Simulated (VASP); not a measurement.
Enthalpies of CaSe started in several structure types, each of which keeps its space group, in meV/atom over the rock salt form. These are PBEsol GGA, VASP's PBE PAW potentials (set 64) (plane waves; VASP) values and carry that method's errors.

```
P (GPa)  rock salt  CsCl type  zinc blende
-------  ---------  ---------  -----------
0                0        319          323
5                0        257          578
10               0        203          791
20               0        106         1150
30               0         17         1453
45               0       -103         1842
```

### Question
Which of these forms is stable at each pressure?

### Answer
The rock salt form is lowest at zero pressure; CsCl type takes over from rock salt near 32 GPa (by linear interpolation, static lattice, among these forms alone).

Structures that changed their space group on the way, and pressures that one of them lacks, are left out.
